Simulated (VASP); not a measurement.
VASP runs on Li2S (space group Fm-3m) share one base input (PBE0 hybrid, plane waves, VASP's PBE PAW potentials (set 64)) and change the settings named in each case.

**KPOINTS**
```
K-points
0
Gamma
  7 7 7
0 0 0
```

### INCAR
```
PRECFOCK = Fast
LHFCALC = .True.
ISIF = 2
ISMEAR = -1
EDIFF = 1E-6   # SCF stop (eV)
PREC = Accurate
ENCUT = 400   # plane-wave cut-off (eV)
LREAL = .False.   # projection in real space or not
HFRCUT = -1
GGA = PE   # PBE
ALGO = Normal   # blocked Davidson
LWAVE = .False.
ISYM = 3
SIGMA = 0.01   # width (eV)
LCHARG = .False.
SYSTEM = Li2S
LASPH = .True.   # aspherical one-centre terms
AEXX = 0.25
NELM = 100
```

File POSCAR:
```
Li2S
4.0925330
  0.0000000000   0.7071068211   0.7071068211
  0.7071068211   0.0000000000   0.7071068211
  0.7071068211   0.7071068211   0.0000000000
Li S
2 1
direct
  0.7500000000   0.7500000000   0.7500000000
  0.2500000000   0.2500000000   0.2500000000
  0.0000000000   0.0000000000   0.0000000000
```

POTCAR, in this order: Li_sv S (PBE.64 set). Program: vasp_std.

```csv
change,E(σ→0) (eV/atom),pressure (GPa)
base run,-4.8204,-4.14
"AEXX removed, HFRCUT removed, ISYM removed, LHFCALC removed, PRECFOCK removed",-4.0152,-3.64
"HFRCUT removed, HFSCREEN = 0.2",-4.5328,(withheld)
KPOINTS 5×5×5 Γ-centred mesh,-4.8203,-4.13
KPOINTS 6×6×6 Γ-centred mesh,-4.8203,-4.14
KPOINTS 8×8×8 Γ-centred mesh,-4.8206,-4.13
KPOINTS 9×9×9 Γ-centred mesh,-4.8201,(withheld)
ENCUT = 280,-5.3297,-7.52
ENCUT = 360,-4.8687,-5.75
KPOINTS 6×6×6 Γ-centred mesh,-4.8203,-4.14
EDIFF = 1E-04,-4.8204,-4.14
```

### Question
Some entries are withheld; supply them.

### Answer

- KPOINTS 9×9×9 Γ-centred mesh, pressure (GPa): -4.15
- HFRCUT removed, HFSCREEN = 0.2, pressure (GPa): -4.12

Energies of different potentials or functionals have different zeros. The pressures are not converged at 400 eV: as the ENCUT rows show, they carry a large Pulay stress from the small basis, so they serve to compare settings at one cutoff and are not the crystal's true pressure at this volume.

Left out are runs that ran out of time, are held back, or changed the cell or the kind of run, fixed moments of cells without a moment, rows past the twelfth, gaps on odd meshes, pressures of charged cells and columns that move by less than the noise.

The structure comes from a computed database's Li2S entry; how it stands against other phases isn't given here. The cell was not relaxed at this level, its lattice was scaled by up to 2.5 %.
